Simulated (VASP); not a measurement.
A convergence study with VASP on HfRh (space group P4mm): one setting is varied, all else stays as given below, so the limit is that of these other settings. The cell's lengths are 1 % over those of the tabulated start and one atom is moved, so it is off equilibrium.

```xyz
2
Lattice="3.3114 0.0000 0.0000 0.0000 3.3114 0.0000 0.0000 0.0000 3.3114" Properties=species:S:1:pos:R:3 pbc="T T T"
Hf     0.0000     0.0000     0.0000
Rh     1.7163     1.6557     1.6557
```

Method: PBEsol GGA, VASP's PBE PAW potentials (set 64) (plane waves; VASP). The tightest run used: 1000 eV cut-off, 12×12×12 Γ-centred mesh, first-order Methfessel-Paxton smearing of 0.10 eV, potentials Hf_pv Rh_pv.

**Question.** The settings run are ENCUT = 150; ENCUT = 200; ENCUT = 250; ENCUT = 300; ENCUT = 350; ENCUT = 400; ENCUT = 450; ENCUT = 500; ENCUT = 550; ENCUT = 600; ENCUT = 650; ENCUT = 700; ENCUT = 750; ENCUT = 800; ENCUT = 850; ENCUT = 1000. From which on does the stress (every component) stay within 0.2 GPa of the tightest run?

**Answer.** From ENCUT = 450 on: it is off by 0.12 there and by no more than 0.2 in any finer run, while ENCUT = 400 is off by 0.52.
| setting | E (eV/atom) | pressure (GPa) | plane waves | difference judged (GPa) |
|---|---|---|---|---|
| ENCUT = 150 | -7.0417 | -369.67 | 160 | 357.06 |
| ENCUT = 200 | -9.8666 | -63.41 | 251 | 50.79 |
| ENCUT = 250 | -10.0924 | -16.37 | 341 | 3.74 |
| ENCUT = 300 | -10.1020 | -12.99 | 449 | 0.36 |
| ENCUT = 350 | -10.0977 | -13.50 | 554 | 0.87 |
| ENCUT = 400 | -10.0969 | -13.16 | 691 | 0.52 |
| ENCUT = 450 | -10.0971 | -12.75 | 840 | 0.12 |
| ENCUT = 500 | -10.0973 | -12.67 | 940 | 0.04 |
| ENCUT = 550 | -10.0974 | -12.72 | 1081 | 0.09 |
| ENCUT = 600 | -10.0976 | -12.73 | 1233 | 0.10 |
| ENCUT = 650 | -10.0977 | -12.69 | 1406 | 0.06 |
| ENCUT = 700 | -10.0978 | -12.66 | 1568 | 0.03 |
| ENCUT = 750 | -10.0978 | -12.65 | 1743 | 0.01 |
| ENCUT = 800 | -10.0978 | -12.65 | 1890 | 0.02 |
| ENCUT = 850 | -10.0978 | -12.66 | 2064 | 0.03 |
| ENCUT = 1000 | -10.0976 | -12.63 | 2629 | 0.00 |

Left out are rungs that failed or repeat a setting and relaxations that didn't move; long series are thinned to 24 rows.

The structure comes from a computed database's HfRh entry (space group no. 221); how it stands against other phases isn't given here. The cell was not relaxed at this level, it is distorted from the ideal structure. The electron count is odd and the run is not spin-polarised, which forces a metal.
